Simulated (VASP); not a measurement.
These are PBE GGA, VASP's PBE PAW potentials (set 64) (plane waves; VASP) values and carry that method's errors.

VASP ran on this input.

### KPOINTS
```
Automatic
0
gamma
5 5 4
0 0 0
```

**POSCAR**
```
PbO
1.0
  3.9687320000   0.0000000000   0.0000000000
  0.0000000000   3.9873450000   0.0000000000
  0.0000000000   0.0000000000   5.0422390000
Pb O
2 2
Direct
  0.5000000000   0.0000000000   0.7650000000
  0.0000000000   0.5000000000   0.2350000000
  0.5000000000   0.5000000000   0.0000000000
  0.0101980000   0.0000000000   0.0000000000
```

### INCAR
```
! general
SYSTEM  = PbO
PREC    = Accurate
ENCUT   = 520
LREAL   = .FALSE.
LASPH   = .TRUE.

! electronic loop
EDIFF   = 1E-6
NELM    = 100
ALGO    = Normal
LMAXMIX = 4

! smearing
ISMEAR  = 0
SIGMA   = 0.05

! functional
GGA     = PE

! ions
ISIF    = 2

! output
LWAVE   = .FALSE.
LCHARG  = .FALSE.
```

POTCAR, in this order: Pb_d O (PBE.64 set). Program: vasp_std.

Q: Estimate the energy per atom (σ→0), pressure, largest force.

A: 
```yaml
energy per atom (σ→0): -5.354 eV/atom
pressure: 4.51 GPa
largest_force: 0.01753 Ry/bohr
```

File OSZICAR:
```
...
DAV:   9    -0.214149980014E+02    0.40157E-01   -0.25098E-01  2528   0.421E+00    0.249E-01
DAV:  10    -0.214174867571E+02   -0.24888E-02   -0.19585E-02  2008   0.971E-01    0.116E-01
DAV:  11    -0.214172814218E+02    0.20534E-03   -0.37146E-03  2648   0.518E-01    0.502E-02
DAV:  12    -0.214173090437E+02   -0.27622E-04   -0.33497E-04  1688   0.131E-01    0.526E-02
DAV:  13    -0.214172759269E+02    0.33117E-04   -0.28933E-04  2648   0.169E-01    0.952E-03
DAV:  14    -0.214172746535E+02    0.12734E-05   -0.28875E-05  2136   0.412E-02    0.573E-03
DAV:  15    -0.214172745816E+02    0.71912E-07   -0.64529E-06  1984   0.263E-02
   1 F= -.21417275E+02 E0= -.21417275E+02  d E =-.496793E-14
```

The compound is PbO in a slightly distorted litharge structure: a and b differ, where litharge is tetragonal, and one O atom is displaced along a. The cell was not relaxed at this level.
